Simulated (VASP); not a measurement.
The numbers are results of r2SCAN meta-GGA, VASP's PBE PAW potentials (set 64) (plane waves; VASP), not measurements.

VASP input:

POSCAR:
```
SiS2
1.0
  5.6904258323   0.0000000000   0.0000000000
  0.0000000000   5.6904258323   0.0000000000
  0.0000000000   0.0000000000   5.6904258323
Si S
4 8
direct
  0.0000000000   0.0000000000   0.0000000000
  0.5000000000   0.5000000000   0.0000000000
  0.0000000000   0.5000000000   0.5000000000
  0.5000000000   0.0000000000   0.5000000000
  0.3481527608   0.3481527608   0.3481527608
  0.8481527608   0.1518472392   0.6518472392
  0.6518472392   0.8481527608   0.1518472392
  0.1518472392   0.6518472392   0.8481527608
  0.6518472392   0.6518472392   0.6518472392
  0.1518472392   0.8481527608   0.3481527608
  0.3481527608   0.1518472392   0.8481527608
  0.8481527608   0.3481527608   0.1518472392
```

INCAR:
```
SYSTEM = SiS2
PREC = Accurate
ENCUT = 400
EDIFF = 1E-6
NELM = 100
ALGO = Normal
LREAL = .FALSE.
LASPH = .TRUE.
ISMEAR = 1
SIGMA = 0.1
METAGGA = R2SCAN
LMIXTAU = .TRUE.
LWAVE = .FALSE.
LCHARG = .FALSE.
IBRION = 2
ISIF = 3
NSW = 60
EDIFFG = -0.02
```

**KPOINTS**
```
Automatic mesh
0
Gamma
5 5 5
0 0 0
```

POTCAR, in this order: Si S (PBE.64 set). Program: vasp_std.

Task: Predict the energy per atom (σ→0), volume per atom, band gap (on the k-mesh).

Result: 
| Property | Value |
|---|---|
| energy per atom (σ→0) | -813.8 kJ/mol-atom |
| band gap (on the k-mesh) | none (metal, semimetal or under 0.01 eV) |
| volume per atom | 15.62 Å³/atom |

### OSZICAR
```
...
DAV:   2    -0.101214940011E+03   -0.18782E-02   -0.16803E-02  1086   0.543E-01    0.124E-01
DAV:   3    -0.101214922303E+03    0.17707E-04   -0.21128E-04  1038   0.797E-02    0.107E-01
DAV:   4    -0.101214895685E+03    0.26619E-04   -0.98487E-05  1094   0.458E-02    0.436E-02
DAV:   5    -0.101214852409E+03    0.43276E-04   -0.84274E-05   949   0.551E-02    0.353E-03
DAV:   6    -0.101214901698E+03   -0.49289E-04   -0.78835E-05   942   0.488E-02    0.162E-02
DAV:   7    -0.101214908391E+03   -0.66933E-05   -0.40590E-06   834   0.115E-02    0.985E-03
DAV:   8    -0.101214908150E+03    0.24048E-06   -0.37740E-07   555   0.378E-03
   5 F= -.10121491E+03 E0= -.10121482E+03  d E =-.177813E-02
```

The structure was generated: SiS2 was put into the pyrite type (Pa-3), which need not be its known phase. This run relaxes it. Symmetry was kept, so distortions that lower it aren't found. The start is the result of an earlier pass.
